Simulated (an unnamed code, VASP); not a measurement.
## SnO in two plane-wave programs

One calculation is typed for both programs; each brings its own data sets. How far apart do they land? The cell is generated by rule, not measured, and may not be a known phase. The cell is taken from a series of runs on this material, whose earlier steps may have relaxed, scaled, displaced or heated it; both programs get it as it stands.

Method: plane waves, with VASP 6.6.1 beside it; PBEsol, in the unnamed code.

The structure was built from a prototype and need not be the compound's stable phase.

## 1. The structure

The structure is orthorhombic, space group Cmmm (No. 65). Conventional cell: a = 6.161 Å, b = 6.161 Å, c = 3.081 Å, α = 90.00°, β = 90.00°, γ = 90.00°. Nearest to Sn lie 4 O at 2.62 Å. Nearest to O lie 4 Sn at 2.62 Å. Farther neighbours and most contacts between anions are not listed.

## 2. The unnamed code: single point, PBEsol, pair 1

The unnamed code runs on its default PAW (the set named soft_2) files.

With cell and atoms fixed, the geometry can't cause a difference; cores, projectors, grids and the points listed under the comparison can.

The input, input.yaml:

```yaml
crystal:
  lattice:
    - [-3.0805550157, 0.0, 0.0]
    - [0.0, -3.0805550157, -3.0805550157]
    - [0.0, -3.0805550157, 3.0805550157]
  atoms:
    - { symbol: Sn, position: [0.0, 0.0009522683, -0.0009522683] }
    - { symbol: Sn, position: [0.0, 0.4990477317, 0.5009522683] }
    - { symbol: O, position: [0.5, 0.0129846732, 0.5129846732] }
    - { symbol: O, position: [0.5, 0.4870153268, -0.0129846732] }
kpoints:
  mp_grid: { grid: [12, 8, 8] }
hamiltonian:
  xc: pbesol
scf:
  occupations: { method: methfessel_paxton, width: 0.15 }
output:
  forces: true
  stress: true
  eigenvalues: true
```

Launch:

```console
$ dft run input.yaml --threads 4 --pin off --max-ram 7168MiB --backend cpu --events-out ev --progress --plain --runs-dir out
```

Numbers of over 12 decimals in the logs are rounded to 6 here.

The log of the run:

```text
Engine: dft, aarch64-unknown-linux-gnu
Pseudopotentials: kind: paw
Pseudopotential: Sn, paw, valence charge 14, recommended cutoff 420 eV (normal), Sn.paw
Pseudopotential: O, paw, valence charge 6, recommended cutoff 420 eV (normal), O.paw
Functional definition: PBEsol
  exchange = pbesol_x
  correlation = pbesol_c
Crystal: 4 atoms, lattice volume = 58.468 Å³
Basis set: ecut = 420 eV, 1139 PW (Γ), exchange–correlation on 48×60×60 points (8 copies of the dense FFT grid, shifted against one another)
Bands: 24, of which v1, the nominal top of the filled ones, is band 20 counted from 1 (19 counted from 0)
Symmetry: 8 space group operations
Space group: Cmmm (ITA 65), of the structure as read, at distance tolerance 3.9e-5 Å
k-points: 147 of 768
Non-local potential: Sn, projectors of the file, l = 0: 2, l = 1: 2, l = 2: 2, l = 3: 2
Non-local potential: O, projectors of the file, l = 0: 2, l = 1: 2, l = 2: 1
PAW form: soft (Blöchl's): semilocal exchange-correlation on the pseudo side does not see the compensation charge
PAW frozen core: Sn, regenerated for the run's functional, and the local potential with it (the file was generated under x = pbe(κ = 0.804, μ = 0.219515), c = pbe(β = 0.066725))
PAW frozen core: O, regenerated for the run's functional, and the local potential with it (the file was generated under x = pbe(κ = 0.804, μ = 0.219515), c = pbe(β = 0.066725))
PAW one-centre angular grid: Sn, 590 points (default); XC on 64 Gauss nodes
PAW one-centre angular grid: O, 110 points (default); XC on 64 Gauss nodes
Initial density: superposition of atomic densities (neutral atoms: chi_scale 0, normalization atom), corrected by the library's trained network
Initial wavefunctions: pseudopotential atomic-orbital guess
Functional: x = pbesol(κ = 0.804, μ = 0.123457), c = pbesol(β = 0.046)
SCF iter   1: F=—  HF=-13018.481950 eV  |F-HF|=—  |Δ(HF+E_count)|=         —  Δρ=1.20e-2  dr2=6.91e-2  ethr=1.77e-3  ⟨swp⟩=5.7  Hψ=15813  notcnv=0
preconditioner: auto → Kerker (q_TF=auto, 2.561 Å⁻¹)  [metal: Δε(μ)=0.060 eV  Ē_g=17.086 eV  σ=0.150 eV  W_gap=0.33  n_scr=18 (ndim 8)  ℏωp=30.7 eV  f_vac=0.000  D(μ)=0.24/eV (n_scr^D=0)]
SCF iter   2: F=—  HF=-13018.466878 eV  |F-HF|=—  |Δ(HF+E_count)|=   1.51e-2  S|Δr|=    0.00e0  Δρ=4.84e-3  dr2=1.25e-2  ethr=1.73e-4  ⟨swp⟩=1.0  Hψ=4719  notcnv=0
SCF iter   3: F=—  HF=-13018.464223 eV  |F-HF|=—  |Δ(HF+E_count)|=   2.65e-3  S|Δr|=    0.00e0  Δρ=6.35e-4  dr2=1.40e-4  ethr=3.11e-5  ⟨swp⟩=2.9  Hψ=6258  notcnv=0
SCF iter   4: F=—  HF=-13018.464229 eV  |F-HF|=—  |Δ(HF+E_count)|=   5.15e-6  S|Δr|=    0.00e0  Δρ=1.58e-4  dr2=1.09e-5  ethr=3.50e-7  ⟨swp⟩=2.1  Hψ=6257  notcnv=0
SCF iter   5: F=—  HF=-13018.464293 eV  |F-HF|=—  |Δ(HF+E_count)|=   6.42e-5  S|Δr|=    0.00e0  Δρ=4.56e-5  dr2=9.81e-7  ethr=2.72e-8  ⟨swp⟩=2.0  Hψ=6140  notcnv=0
SCF iter   6: F=-13018.464293 eV  HF=-13018.464293 eV  |F-HF|=6.86e-8  |Δ(HF+E_count)|=   1.65e-7  S|Δr|=    0.00e0  Δρ=1.48e-5  dr2=8.28e-8  ethr=2.50e-10  ⟨swp⟩=6.3  Hψ=17147  notcnv=0
SCF 1 converged in 6 iterations: F = -13018.464293 eV  dr2 = 8.28e-8
  greatest PAW one-centre occupation: 0.993 electrons in one spin orbital (limit 2), on the Sn atom at site 1 (counted from 0), in its partial waves of l = 2
SCF converged after 6 iterations
Stability not checked: this state was not tested for a lower state beside it, because cold or Methfessel-Paxton smearing, or corrected tetrahedra, fill the levels in a way that the test cannot read (fill_not_monotonic; see scf.lower_state_search)
Free energy (F): -13018.464293 eV
Harris-Foulkes:  -13018.464293 eV  (|F-HF|=6.86e-8)
Internal energy: -13018.464225 eV  (E = F + TS)
E sigma→0 (E₀):  -13018.464276 eV
Entropy (-TS):   -0.000068 eV (-0.017 meV/atom)
Fermi energy:    11.976330 eV
--- Per-component energies (eV) ---
  E_band       = -81.034326
  E_kinetic    = 717.347610
  E_local      = -1785.190707  (includes V_loc(G=0)·N_el)
  E_nonlocal   = 34.382705
  E_hartree    = 1050.665546
  E_xc         = -907.127216
  E_vxc        = -383.725264  (∫ρ·V_xc dr)
  E_paw        = -8424.846007  (= ΣΔE_a)
  E_vpaw       = -765.172831  (= ΣTr[D̂ρ^β])
  E_aug_tail   = 0.004639  (compensation charges beyond the density's cutoff)
  E_ewald      = -3704.341052
  E_core_change = 0.640255  (= ΣΔE_core)
  E_smearing   = -0.000068  (= −TS)
  E_closure    = 0.000000  (closes the sum)
  Σ components = -13018.464293   (vs F -13018.464293, Δ=0.00e0)
--- Forces (eV/Å), atoms counted from 1 ---
  atom   1  Sn     0.00000000     0.00000000    -0.20264052
  atom   2  Sn     0.00000000     0.00000000     0.20264052
  atom   3  O      0.00000000    -0.32257195     0.00000000
  atom   4  O      0.00000000     0.32257195     0.00000000
  max |Σ_I F_I| component: 0.00e0 eV/Å
--- Stress (GPa, compression-positive) ---
       -0.236244       0.000000       0.000000
        0.000000       0.691554       0.000000
        0.000000       0.000000      -0.338654
  P = ⅓ Tr σ = 0.0389 GPa (0.389 kbar)
--- Band table (eV; the first three rows and the last of 147) ---
  k-point 0: bands = [... 16 lower, 9.2518, 9.3136, 9.3372, 10.1941, 15.4414, 15.4717, 19.9631, 20.0550]
  k-point 1: bands = [... 16 lower, 9.2024, 9.3057, 9.5494, 10.1828, 15.1637, 15.5129, 18.8138, 19.1417]
  k-point 2: bands = [... 16 lower, 9.4527, 9.6202, 10.1392, 10.1563, 14.5310, 15.6773, 17.7978, 17.8362]
  k-point 146: bands = [... 16 lower, 7.1787, 7.2779, 10.1864, 10.2301, 15.4268, 15.4650, 15.5093, 15.5358]
```

It took 2.3 s on 4 threads of Arm Neoverse V2, shared host.

Reading the cycles: dr2 is the Hartree energy of the density residual (eV), the measure of convergence; HF is the Harris–Foulkes estimate of the energy, which meets the free energy F at convergence.

The run ends at a pressure of 0.04 GPa, with forces up to 0.32 eV/Å.

## 3. VASP: single point, PBEsol, pair 1

The same cell, functional, mesh and smearing now go to VASP, with its own data sets.

Lines of VASP's logs that name or quote its potential files are left out.

The input, INCAR:

```
SYSTEM = SnO
PREC = Accurate
ENCUT = 600
EDIFF = 1E-06
NELM = 120
ISMEAR = 1
SIGMA = 0.15
LREAL = .FALSE.
ALGO = Normal
GGA = PS
NBANDS = 26
LORBIT = 11
LWAVE = .FALSE.
LCHARG = .FALSE.
ISIF = 2
LASPH = .TRUE.
GGA_COMPAT = .FALSE.
KPAR = 2
```

The input, POSCAR:

```
SnO
1.0
   -3.0805550157      0.0000000000      0.0000000000
    0.0000000000     -3.0805550157     -3.0805550157
    0.0000000000     -3.0805550157      3.0805550157
Sn O
2 2
Direct
    0.0000000000      0.0009522683      0.9990477317
    0.0000000000      0.4990477317      0.5009522683
    0.5000000000      0.0129846732      0.5129846732
    0.5000000000      0.4870153268      0.9870153268
```

The input, KPOINTS:

```
Automatic mesh
0
Gamma
12 8 8
0 0 0
```

PAW data sets: Sn_d and O (PBE family, release 64).

Launch:

```console
$ mpirun -np 2 vasp_std
```

The log of the run:

```text
[banner, memory and clock lines left out]
running    2 mpi-ranks, on    1 nodes
 distrk:  each k-point on    1 cores,    2 groups
 distr:  one band on    1 cores,    1 groups

 POSCAR found type information on POSCAR SnO
 POSCAR found :  2 types and       4 ions
|                                                                             |
|               ----> ADVICE to this user running VASP <----                  |
|                                                                             |
|     You enforced a specific xc type in the INCAR file but a different       |
|     [... a line on the potential file left out ...]
|     I HOPE YOU KNOW WHAT YOU ARE DOING!                                     |
|                                                                             |

 LDA part: xc-table for (Slater+PW92), standard interpolation
 POSCAR, INCAR and KPOINTS ok, starting setup
 FFT: planning ... GRIDC
 FFT: planning ... GRID_SOFT
 FFT: planning ... GRID
 WAVECAR not read
 entering main loop
       N       E                     dE             d eps       ncg     rms          rms(c)
DAV:   1     0.430697291248E+03    0.43070E+03   -0.22047E+04  7866   0.269E+03
DAV:   2     0.393058618941E+02   -0.39139E+03   -0.38121E+03  7956   0.596E+02
DAV:   3    -0.215966138920E+02   -0.60902E+02   -0.59088E+02  9004   0.193E+02
DAV:   4    -0.244399515307E+02   -0.28433E+01   -0.28279E+01  8576   0.439E+01
DAV:   5    -0.245138553199E+02   -0.73904E-01   -0.73859E-01  9646   0.745E+00    0.102E+01
DAV:   6    -0.216914882294E+02    0.28224E+01   -0.19062E+01 12000   0.522E+01    0.619E+00
DAV:   7    -0.213548114373E+02    0.33668E+00   -0.28910E+00  8674   0.101E+01    0.204E+00
DAV:   8    -0.213092118590E+02    0.45600E-01   -0.33788E-01  8016   0.353E+00    0.477E-01
DAV:   9    -0.213010201880E+02    0.81917E-02   -0.27079E-02 12300   0.121E+00    0.115E-01
DAV:  10    -0.213012556348E+02   -0.23545E-03   -0.41064E-03  8862   0.639E-01    0.636E-02
DAV:  11    -0.213012314170E+02    0.24218E-04   -0.64297E-04 11294   0.169E-01    0.314E-02
DAV:  12    -0.213012175344E+02    0.13883E-04   -0.78778E-05  8488   0.592E-02    0.130E-02
DAV:  13    -0.213012169444E+02    0.58998E-06   -0.11520E-05  7886   0.222E-02    0.451E-03
DAV:  14    -0.213012165866E+02    0.35781E-06   -0.35940E-07  3988   0.575E-03
   1 F= -.21301217E+02 E0= -.21301196E+02  d E =-.621624E-04
```

OUTCAR, selected parts (step 3):

```text
ion  position               nearest neighbor table
   1  0.000  0.001  0.999-   3 2.62   4 2.62   3 2.62   4 2.62   3 2.72   3 2.72   4 2.72   4 2.72
                             2 3.07   2 3.08   2 3.08   2 3.09
   2  0.000  0.499  0.501-   3 2.62   4 2.62   3 2.62   4 2.62   3 2.72   3 2.72   4 2.72   4 2.72
                             1 3.07   1 3.08   1 3.08   1 3.09
   3  0.500  0.013  0.513-   1 2.62   2 2.62   1 2.62   2 2.62   1 2.72   2 2.72   1 2.72   2 2.72

  LATTYP: Found a simple tetragonal cell.
 ALAT       =     4.3565626828
 C/A-ratio  =     0.7071067812

 Subroutine GETGRP returns: Found  8 space group operations
 (whereof  4 operations were pure point group operations)

The static configuration has the point symmetry C_2v.
 The point group associated with its full space group is D_2h.

 Found    147 irreducible k-points:

   k-points           NKPTS =    147   k-points in BZ     NKDIM =    147   number of bands    NBANDS=     26

   dimension x,y,z NGX =    28 NGY =   36 NGZ =   36
   dimension x,y,z NGXF=    56 NGYF=   72 NGZF=   72

   ENCUT  =  600.0 eV  44.10 Ry    6.64 a.u.   6.15  8.70  8.70*2*pi/ulx,y,z

   NELECT =      40.0000    total number of electrons

 k-points in reciprocal lattice and weights: Automatic mesh
   0.00000000  0.00000000  0.00000000       0.001
   0.08333333  0.00000000  0.00000000       0.003
   0.16666667  0.00000000  0.00000000       0.003
   0.25000000  0.00000000  0.00000000       0.003
   0.33333333  0.00000000  0.00000000       0.003
   0.41666667  0.00000000  0.00000000       0.003
   0.50000000  0.00000000  0.00000000       0.001
   0.00000000  0.12500000  0.00000000       0.005
   0.08333333  0.12500000  0.00000000       0.010
[...]
0.41666667  0.50000000  0.50000000       0.003
   0.50000000  0.50000000  0.50000000       0.001

 average (electrostatic) potential at core
       1 -98.2164       2 -98.2164       3 -66.2782       4 -66.2782

 E-fermi :   8.5897

 k-point     1 :       0.0000    0.0000    0.0000
  band No.  band energies     occupation
    ...
     16       3.7173      2.00000
     17       5.8650      2.00000
     18       5.9267      2.00000
     19       5.9510      2.00000
     20       6.8066      2.00000
     21      12.0532      0.00000
     22      12.0836      0.00000
     23      16.5821      0.00000
     24      16.6742      0.00000
     25      16.8171      0.00000
    ...

 k-point     2 :       0.0833    0.0000    0.0000
  band No.  band energies     occupation
    ...
     16       3.8223      2.00000
     17       5.8942      2.00000
     18       5.9749      2.00000
     19       6.0006      2.00000
     20       6.6635      2.00000
     21      11.8658      0.00000
     22      11.8822      0.00000
     23      15.1462      0.00000
     24      16.7150      0.00000
     25      16.7682      0.00000
    ...

 k-point     3 :       0.1667    0.0000    0.0000
  band No.  band energies     occupation
    ...
     16       4.1397      2.00000
     17       6.0030      2.00000
     18       6.1098      2.00000
     19       6.1405      2.00000
     20       6.2969      2.00000
     21      11.3167     -0.00000
     22      11.3309     -0.00000
     23      13.5797      0.00000
     24      15.6534      0.00000
     25      16.6488      0.00000
    ...

  Total       -0.0896937      0.2460466     -0.1258750      0.0000000      0.0000000      0.0000000
  in kB       -2.4578525      6.7423465     -3.4493181      0.0000000      0.0000000      0.0000000
  external PRESSURE =       0.2783920 kB  Pullay stress =       0.0000000 kB

  energy-cutoff  :      600.00
  volume of cell :       58.47
      direct lattice vectors                 reciprocal lattice vectors
    -3.080555016  0.000000000  0.000000000    -0.324616829  0.000000000  0.000000000
     0.000000000 -3.080555016 -3.080555016     0.000000000 -0.162308414 -0.162308414
     0.000000000 -3.080555016  3.080555016     0.000000000 -0.162308414  0.162308414

 POSITION                                       TOTAL-FORCE (eV/Angst)
 -----------------------------------------------------------------------------------
      0.00000     -3.08056      3.07469         0.000000      0.000000     -0.191984
      0.00000     -3.08056      0.00587         0.000000      0.000000      0.191984
     -1.54028     -1.62028      1.54028         0.000000     -0.313159      0.000000
     -1.54028     -4.54083      1.54028         0.000000      0.313159      0.000000
 -----------------------------------------------------------------------------------
    total drift:                               -0.000000     -0.000000      0.000000

  FREE ENERGIE OF THE ION-ELECTRON SYSTEM (eV)
  ---------------------------------------------------
  free  energy   TOTEN  =       -21.3012165866 eV

  energy  without entropy=      -21.3011544242  energy(sigma->0) =      -21.30119587

 total charge
# of ion       s       p       d       tot
------------------------------------------
    1        1.398   0.625  10.030  12.053
    2        1.398   0.625  10.030  12.053
    3        1.587   3.259   0.000   4.846
    4        1.587   3.259   0.000   4.846
--------------------------------------------------
tot          5.971   7.768  20.059  33.799

[... 3 further parts left out ...]
```

The run ends at a pressure of 0.03 GPa, with forces up to 0.31 eV/Å.

## 4. Differences

Known differences besides the potentials themselves: the cutoff is 420 eV in the unnamed code and 600 eV in VASP; the unnamed code makes its cores anew for this functional, VASP keeps those of its PBE data sets. Total energies have different zeros and are not compared.

Both answers:

```csv
quantity,unnamed code,VASP,difference
pressure (GPa),0.04,0.03,+0.01
```

Forces (eV/Å; atoms numbered as in POSCAR):

```csv
atom,"unnamed code x, y, z","VASP x, y, z"
Sn1,"0.000, 0.000, -0.203","0.000, 0.000, -0.192"
Sn2,"0.000, 0.000, 0.203","0.000, 0.000, 0.192"
O3,"0.000, -0.323, 0.000","0.000, -0.313, 0.000"
O4,"0.000, 0.323, 0.000","0.000, 0.313, 0.000"
```

The forces differ by 5.8 meV/Å r.m.s., which is 3.9 % of the r.m.s. force of 0.150 eV/Å (both taken over all components).

## 5. VASP: single point, PBEsol, pair 2

A single point takes one fixed geometry, so differences don't come from the geometry; what else differs is listed under the comparison.

INCAR is that of step 3.

The input, POSCAR:

```
SnO
1.0
   -3.0805550157      0.0000000000      0.0000000000
    0.0000000000     -3.0805550157     -3.0805550157
    0.0000000000     -3.0805550157      3.0805550157
Sn O
2 2
Direct
    0.0000000000      0.0016664695      0.9983335305
    0.0000000000      0.4983335305      0.5016664695
    0.5000000000      0.0227231780      0.5227231780
    0.5000000000      0.4772768220      0.9772768220
```

KPOINTS is that of step 3.

Launch:

```console
$ mpirun -np 2 vasp_std
```

The log of the run:

```text
[banner, memory and clock lines left out]
running    2 mpi-ranks, on    1 nodes
[...]
[... a notice as in an earlier step ...]

 LDA part: xc-table for (Slater+PW92), standard interpolation
 POSCAR, INCAR and KPOINTS ok, starting setup
[...]
entering main loop
       N       E                     dE             d eps       ncg     rms          rms(c)
DAV:   1     0.430722530373E+03    0.43072E+03   -0.22053E+04  7870   0.269E+03
DAV:   2     0.387549973640E+02   -0.39197E+03   -0.38185E+03  8044   0.596E+02
DAV:   3    -0.215831005615E+02   -0.60338E+02   -0.58571E+02  8820   0.193E+02
DAV:   4    -0.244738638409E+02   -0.28908E+01   -0.28722E+01  8690   0.441E+01
[...]
DAV:  11    -0.213471769585E+02    0.46865E-04   -0.64723E-04 11394   0.180E-01    0.288E-02
DAV:  12    -0.213471693972E+02    0.75613E-05   -0.74771E-05  8242   0.574E-02    0.122E-02
DAV:  13    -0.213471689889E+02    0.40833E-06   -0.92003E-06  7932   0.211E-02
   1 F= -.21347169E+02 E0= -.21347259E+02  d E =0.270218E-03
```

OUTCAR, selected parts (step 5):

```text
  Total       -0.3208470      0.7563281     -0.2634915      0.0000000      0.0000000      0.0000000
  in kB       -8.7920812     20.7254461     -7.2203841      0.0000000      0.0000000      0.0000000
  external PRESSURE =       1.5709936 kB  Pullay stress =       0.0000000 kB

 POSITION                                       TOTAL-FORCE (eV/Angst)
 -----------------------------------------------------------------------------------
      0.00000     -3.08056      3.07029         0.000000      0.000000     -0.329019
      0.00000     -3.08056      0.01027         0.000000      0.000000      0.329019
     -1.54028     -1.68028      1.54028         0.000000     -0.386319      0.000000
     -1.54028     -4.48083      1.54028         0.000000      0.386319      0.000000
 -----------------------------------------------------------------------------------
    total drift:                               -0.000000     -0.000000     -0.000000

  FREE ENERGIE OF THE ION-ELECTRON SYSTEM (eV)
  ---------------------------------------------------
  free  energy   TOTEN  =       -21.3471689889 eV

  energy  without entropy=      -21.3474392073  energy(sigma->0) =      -21.34725906

[... 2 parts as in an earlier step ...]

[... 1 further part left out ...]
[key lines of the parts left out:]
E-fermi :   8.5485
```

The run ends at a pressure of 0.16 GPa, with forces up to 0.39 eV/Å.

(Part 1 of 2 ends here.)

[Lines on the potential files, build, host, timing and source positions are cut from VASP's logs without a mark.]

[Logs are printed without paths, hosts, clocks, repeated set-up lines and the standing remarks that a program may print on its own settings, such as how far it seeks lower states.]

[Hosts, paths, dates, database ids (printed as entryN), source tags and the programs' standing remarks are cut or masked in the printed files.]

[VASP runs that did not converge can be left out without a line of their own.]
